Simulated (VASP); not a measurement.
A convergence study with VASP on CuZn (space group no. 221 when undisturbed): a few settings are varied, all else stays as given below, so the limit is that of these other settings. One atom is moved off its site, so that forces are finite.

```xyz
2
Lattice="2.9411 0.0000 0.0000 0.0000 2.9411 0.0000 0.0000 0.0000 2.9411" Properties=species:S:1:pos:R:3 pbc="T T T"
Zn     1.4706     1.4706     1.5206
Cu     0.0000     0.0000     0.0000
```

These are PBE GGA, VASP's PBE PAW potentials (set 64) (plane waves; VASP) values and carry that method's errors. The last row used: 300 eV cut-off, 11×11×11 Γ-centred mesh, Gaussian smearing of 0.10 eV, potentials Zn Cu.

```
setting        E (eV/atom)  pressure (GPa)  largest force (eV/Å)  irreducible k-points
-------------  -----------  --------------  --------------------  --------------------
EDIFF = 1E-01      -2.5054          -19.19                 0.240                   126
EDIFF = 1E-02            ?            3.69                     ?                   126
EDIFF = 1E-03      -2.5019            0.07                 0.249                   126
EDIFF = 1E-04      -2.5019            0.81                 0.249                   126
EDIFF = 1E-05      -2.5019            1.42                 0.250                   126
EDIFF = 1E-06      -2.5019            1.91                 0.249                   126
EDIFF = 1E-07      -2.5019            1.82                 0.249                   126
EDIFF = 1E-08      -2.5019            1.82                 0.249                   126
EDIFF = 1E-10      -2.5019               ?                 0.249                   126
```

Q: Some entries are withheld; supply them.

A: 
- EDIFF = 1E-10, pressure (GPa): 1.81
- EDIFF = 1E-02, E (eV/atom): -2.5018
- EDIFF = 1E-02, largest force (eV/Å): 0.248

Left out are rungs that failed or repeat a setting and relaxations that didn't move; long series are thinned to 24 rows.

The structure is a typed CuZn crystal (space group no. 221). The cell was not relaxed at this level, it is distorted from the ideal structure. The electron count is odd and the run is not spin-polarised, which forces a metal.
